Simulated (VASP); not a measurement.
Input of a VASP 6.6.1 run:

INCAR

```
SYSTEM = Mg3MoS2
  PREC = Accurate
  ENCUT = 520
  EDIFF = 1E-7
  ISMEAR = 1
  SIGMA = 0.1
  LREAL = .False.
  LASPH = .True.
  NELM = 100
  ALGO = Normal
  ISIF = 2
  LWAVE = .False.
  LCHARG = .False.
  LDIPOL = .True.
  IDIPOL = 3
  DIPOL = 0.5 0.5 0.506
  GGA = PS
  NBANDS = 25
```

The input KPOINTS:

```
Automatic mesh
0
Gamma
  12 12 1
  0 0 0
```

POSCAR

```
Mg3MoS2
1.0
    3.1405518056      0.0000000000      0.0000000000
   -1.5702759028      2.7197976456      0.0000000000
    0.0000000000      0.0000000000     25.4727677506
Mg S Mo
3 2 1
Direct
    0.6666666667      0.3333333333      0.2748032750
    0.3333333333      0.6666666667      0.3747022182
    0.6666666667      0.3333333333      0.4733975982
    0.6666666667      0.3333333333      0.5756611436
    0.6666666667      0.3333333333      0.6989971760
    0.0000000000      1.0000000000      0.6377670057
```

Potentials or basis: VASP PAW PBE potentials, release 64 (Mg, S, Mo_sv).

Run with:

```bash
$ cat potpaw_PBE.64/Mg/POTCAR potpaw_PBE.64/S/POTCAR potpaw_PBE.64/Mo_sv/POTCAR > POTCAR
$ mpirun -np 1 vasp_std > vasp.out
```

(1) What does it give for the band gap on the k mesh?

(2) Estimate the largest force.

Results:

(1) none (metal or under the smearing width).

(2) 0.007 eV/Å.

Caveat: the PAW data sets were made with another functional, which shifts forces and pressure a little.

Cost: the PBEsol single point behind this (6 atoms in its input) took 3.2 min (wall time) on one MPI rank of AMD EPYC 9R45 (Zen 5). The host was shared with other jobs, which can slow a run.
